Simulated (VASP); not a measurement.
OSZICAR of a VASP finite-difference run for the elastic constants of EuN (space group Fm-3m), which displaces atoms and strains the cell from step to step:

**OSZICAR**
```
...
       N       E                     dE             d eps       ncg     rms          rms(c)
DAV:   1    -0.119790175700E+02   -0.61760E-01   -0.19456E+00  3824   0.149E+01    0.204E+00
DAV:   2    -0.119321055790E+02    0.46912E-01   -0.10402E-01  3092   0.294E+00    0.936E-01
DAV:   3    -0.119211516694E+02    0.10954E-01   -0.13534E-02  3998   0.173E+00    0.688E-01
DAV:   4    -0.119187485930E+02    0.24031E-02   -0.43587E-03  4006   0.100E+00    0.346E-01
DAV:   5    -0.119187110860E+02    0.37507E-04   -0.70178E-04  3484   0.245E-01    0.511E-02
DAV:   6    -0.119186873093E+02    0.23777E-04   -0.15052E-04  4044   0.116E-01    0.270E-02
DAV:   7    -0.119186883997E+02   -0.10904E-05   -0.44466E-06  3032   0.220E-02    0.559E-03
DAV:   8    -0.119186883768E+02    0.22893E-07   -0.38884E-07  3122   0.735E-03
   7 F= -.11918688E+02 E0= -.11918485E+02  d E =-.610096E-03
       N       E                     dE             d eps       ncg     rms          rms(c)
DAV:   1    -0.119331795452E+02   -0.14491E-01   -0.90076E-01 10940   0.956E+00    0.105E+00
DAV:   2    -0.119205168864E+02    0.12663E-01   -0.31754E-02 10186   0.174E+00    0.561E-01
DAV:   3    -0.119171690104E+02    0.33479E-02   -0.37525E-03 11650   0.855E-01    0.378E-01
DAV:   4    -0.119164903809E+02    0.67863E-03   -0.12463E-03 11728   0.528E-01    0.153E-01
DAV:   5    -0.119164807499E+02    0.96311E-05   -0.17418E-04 10812   0.122E-01    0.251E-02
DAV:   6    -0.119164758643E+02    0.48855E-05   -0.37810E-05 11808   0.529E-02    0.164E-02
DAV:   7    -0.119164752397E+02    0.62467E-06   -0.22831E-06 11296   0.137E-02    0.326E-03
DAV:   8    -0.119164752565E+02   -0.16789E-07   -0.11086E-07  5860   0.401E-03
   8 F= -.11916475E+02 E0= -.11915992E+02  d E =-.144855E-02
       N       E                     dE             d eps       ncg     rms          rms(c)
DAV:   1    -0.119243063842E+02   -0.78311E-02   -0.53282E-01 10456   0.639E+00    0.826E-01
DAV:   2    -0.119189479435E+02    0.53584E-02   -0.11266E-02 11212   0.101E+00    0.417E-01
DAV:   3    -0.119165927612E+02    0.23552E-02   -0.26937E-03 13114   0.499E-01    0.921E-02
DAV:   4    -0.119164741584E+02    0.11860E-03   -0.35877E-04 12738   0.194E-01    0.306E-02
DAV:   5    -0.119164751889E+02   -0.10304E-05   -0.16457E-05  9064   0.379E-02    0.165E-02
DAV:   6    -0.119164753548E+02   -0.16597E-06   -0.98706E-07 11928   0.108E-02    0.270E-03
DAV:   7    -0.119164752883E+02    0.66489E-07   -0.14740E-07  6050   0.471E-03
   9 F= -.11916475E+02 E0= -.11915992E+02  d E =-.144851E-02
       N       E                     dE             d eps       ncg     rms          rms(c)
DAV:   1    -0.119168027024E+02   -0.32735E-03   -0.51190E-01 10560   0.623E+00    0.531E-01
DAV:   2    -0.119158485816E+02    0.95412E-03   -0.83173E-03 10734   0.912E-01    0.299E-01
DAV:   3    -0.119160382286E+02   -0.18965E-03   -0.17059E-03 13182   0.391E-01    0.642E-02
DAV:   4    -0.119163663556E+02   -0.32813E-03   -0.16933E-04 12100   0.125E-01    0.169E-02
DAV:   5    -0.119164421359E+02   -0.75780E-04   -0.66282E-06 11602   0.262E-02    0.914E-03
DAV:   6    -0.119164716461E+02   -0.29510E-04   -0.40231E-07 11718   0.750E-03    0.116E-03
DAV:   7    -0.119164721923E+02   -0.54618E-06   -0.35152E-08  5860   0.202E-03    0.388E-04
DAV:   8    -0.119164741555E+02   -0.19632E-05   -0.61708E-09  5704   0.128E-03    0.180E-04
DAV:   9    -0.119164746222E+02   -0.46664E-06   -0.20619E-09  5558   0.805E-04    0.958E-05
DAV:  10    -0.119164751651E+02   -0.54295E-06   -0.11484E-09  5414   0.657E-04    0.494E-05
DAV:  11    -0.119164752428E+02   -0.77706E-07   -0.62036E-10  5272   0.425E-04
  10 F= -.11916475E+02 E0= -.11915992E+02  d E =-.144851E-02
       N       E                     dE             d eps       ncg     rms          rms(c)
DAV:   1    -0.119241000955E+02   -0.76249E-02   -0.53944E-01 10202   0.648E+00    0.822E-01
DAV:   2    -0.119189486401E+02    0.51515E-02   -0.13164E-02 11048   0.112E+00    0.418E-01
DAV:   3    -0.119165905436E+02    0.23581E-02   -0.27645E-03 12824   0.504E-01    0.919E-02
DAV:   4    -0.119164741719E+02    0.11637E-03   -0.34536E-04 12664   0.188E-01    0.316E-02
DAV:   5    -0.119164751932E+02   -0.10213E-05   -0.14693E-05  9978   0.365E-02    0.158E-02
DAV:   6    -0.119164752965E+02   -0.10327E-06   -0.69996E-07 10924   0.890E-03    0.161E-03
DAV:   7    -0.119164752635E+02    0.33023E-07   -0.56553E-08  6276   0.306E-03
  11 F= -.11916475E+02 E0= -.11915992E+02  d E =-.144854E-02
       N       E                     dE             d eps       ncg     rms          rms(c)
DAV:   1    -0.119201073422E+02   -0.36320E-02   -0.49299E-01 10352   0.609E+00    0.537E-01
DAV:   2    -0.119180475539E+02    0.20598E-02   -0.10156E-02 10986   0.102E+00    0.300E-01
DAV:   3    -0.119165672815E+02    0.14803E-02   -0.17750E-03 13090   0.394E-01    0.650E-02
DAV:   4    -0.119164855031E+02    0.81778E-04   -0.19202E-04 12140   0.134E-01    0.184E-02
DAV:   5    -0.119164782371E+02    0.72661E-05   -0.10203E-05 11602   0.329E-02    0.878E-03
DAV:   6    -0.119164764358E+02    0.18013E-05   -0.56955E-07 10850   0.820E-03    0.354E-03
DAV:   7    -0.119164755008E+02    0.93496E-06   -0.76118E-08  6146   0.385E-03    0.282E-04
DAV:   8    -0.119164753981E+02    0.10275E-06   -0.18606E-08  5774   0.235E-03    0.205E-04
DAV:   9    -0.119164753321E+02    0.65992E-07   -0.56730E-09  5626   0.130E-03
  12 F= -.11916475E+02 E0= -.11915992E+02  d E =-.144851E-02
       N       E                     dE             d eps       ncg     rms          rms(c)
DAV:   1    -0.119239366681E+02   -0.74613E-02   -0.56460E-01  9780   0.659E+00    0.820E-01
DAV:   2    -0.119189559525E+02    0.49807E-02   -0.14638E-02 11062   0.122E+00    0.419E-01
DAV:   3    -0.119165898488E+02    0.23661E-02   -0.27643E-03 12692   0.505E-01    0.925E-02
DAV:   4    -0.119164745184E+02    0.11533E-03   -0.36047E-04 12696   0.191E-01    0.321E-02
DAV:   5    -0.119164751405E+02   -0.62206E-06   -0.16053E-05  9758   0.387E-02    0.161E-02
DAV:   6    -0.119164753249E+02   -0.18442E-06   -0.74655E-07 11512   0.958E-03    0.360E-03
DAV:   7    -0.119164752700E+02    0.54935E-07   -0.93486E-08  6412   0.428E-03
  13 F= -.11916475E+02 E0= -.11915992E+02  d E =-.144850E-02
       N       E                     dE             d eps       ncg     rms          rms(c)
DAV:   1    -0.119168358407E+02   -0.36052E-03   -0.54726E-01  3774   0.881E+00    0.412E-01
DAV:   2    -0.119169122062E+02   -0.76365E-04   -0.11681E-02  3254   0.109E+00    0.254E-01
DAV:   3    -0.119165605966E+02    0.35161E-03   -0.17487E-03  4448   0.479E-01    0.233E-02
DAV:   4    -0.119165702224E+02   -0.96258E-05   -0.75545E-05  3264   0.106E-01    0.143E-02
DAV:   5    -0.119165806318E+02   -0.10409E-04   -0.11137E-05  4182   0.627E-02    0.274E-03
DAV:   6    -0.119165833042E+02   -0.26724E-05   -0.64992E-07  3078   0.876E-03    0.146E-03
DAV:   7    -0.119165856746E+02   -0.23704E-05   -0.45371E-08  2128   0.291E-03    0.123E-04
DAV:   8    -0.119165859188E+02   -0.24421E-06   -0.11342E-08  2008   0.162E-03    0.986E-05
DAV:   9    -0.119165860716E+02   -0.15275E-06   -0.28196E-09  1962   0.129E-03    0.481E-05
DAV:  10    -0.119165861967E+02   -0.12515E-06   -0.12203E-09  1906   0.693E-04    0.108E-05
DAV:  11    -0.119165862040E+02   -0.73221E-08   -0.56913E-10  1862   0.471E-04
  14 F= -.11916586E+02 E0= -.11916095E+02  d E =-.147382E-02
       N       E                     dE             d eps       ncg     rms          rms(c)
DAV:   1    -0.119140821423E+02    0.25041E-02   -0.85236E-01  2852   0.122E+01    0.458E-01
DAV:   2    -0.119166291321E+02   -0.25470E-02   -0.26522E-02  3088   0.147E+00    0.281E-01
DAV:   3    -0.119165912593E+02    0.37873E-04   -0.97011E-04  3912   0.575E-01    0.330E-02
DAV:   4    -0.119165908645E+02    0.39479E-06   -0.50176E-05  3278   0.919E-02    0.181E-02
DAV:   5    -0.119165861477E+02    0.47168E-05   -0.16629E-05  4118   0.804E-02    0.335E-03
DAV:   6    -0.119165862128E+02   -0.65112E-07   -0.10726E-06  3160   0.123E-02    0.766E-04
DAV:   7    -0.119165862104E+02    0.24146E-08   -0.23514E-08  2012   0.232E-03
  15 F= -.11916586E+02 E0= -.11916095E+02  d E =-.147382E-02
       N       E                     dE             d eps       ncg     rms          rms(c)
DAV:   1    -0.119142172150E+02    0.23690E-02   -0.11349E+00  3064   0.112E+01    0.943E-02
DAV:   2    -0.119166097638E+02   -0.23925E-02   -0.25000E-02  3460   0.193E+00    0.416E-02
DAV:   3    -0.119165963951E+02    0.13369E-04   -0.44485E-04  3696   0.256E-01    0.217E-02
DAV:   4    -0.119165864435E+02    0.99515E-05   -0.64361E-05  3286   0.105E-01    0.789E-03
DAV:   5    -0.119165866290E+02   -0.18549E-06   -0.85808E-06  3278   0.355E-02    0.420E-03
DAV:   6    -0.119165866224E+02    0.66677E-08   -0.33837E-07  3242   0.712E-03
  16 F= -.11916587E+02 E0= -.11916095E+02  d E =-.147383E-02
       N       E                     dE             d eps       ncg     rms          rms(c)
DAV:   1    -0.119142117007E+02    0.23749E-02   -0.26132E+00  2530   0.125E+01    0.439E-01
DAV:   2    -0.119168612350E+02   -0.26495E-02   -0.34488E-02  4256   0.216E+00    0.307E-01
DAV:   3    -0.119165831985E+02    0.27804E-03   -0.11172E-03  3176   0.308E-01    0.928E-02
DAV:   4    -0.119165905321E+02   -0.73336E-05   -0.16560E-04  3128   0.143E-01    0.288E-02
DAV:   5    -0.119165869012E+02    0.36310E-05   -0.16281E-05  3786   0.464E-02    0.127E-02
DAV:   6    -0.119165865982E+02    0.30295E-06   -0.29539E-06  3254   0.170E-02    0.204E-03
DAV:   7    -0.119165865990E+02   -0.80320E-09   -0.33892E-07  3072   0.681E-03
  17 F= -.11916587E+02 E0= -.11916095E+02  d E =-.147379E-02
```

Q: Which electronic solver shows in the log?

A: It is blocked Davidson (ALGO = Normal, or the opening steps of other solvers). The INCAR had ALGO = Normal.

Q: Can the final energy be trusted as converged?

A: Self-consistency was reached. It stopped with EDIFF = 1E-7, NELM = 100 (PBEsol GGA, plane waves, VASP's PBE PAW potentials (set 64)). The 4f electrons are frozen in the core of the lanthanide potential, so 4f levels, which can set the real gap, and their magnetism are missing.

The structure comes from a measured EuN entry (Fm-3m) of the Crystallography Open Database, whose conditions weren't checked. It was relaxed first. The potential holds Eu as divalent, though Eu is trivalent in EuN. This leaves an odd electron count, which forces a metal in a run without spin polarisation. So the energy is converged, but for the wrong valence state.
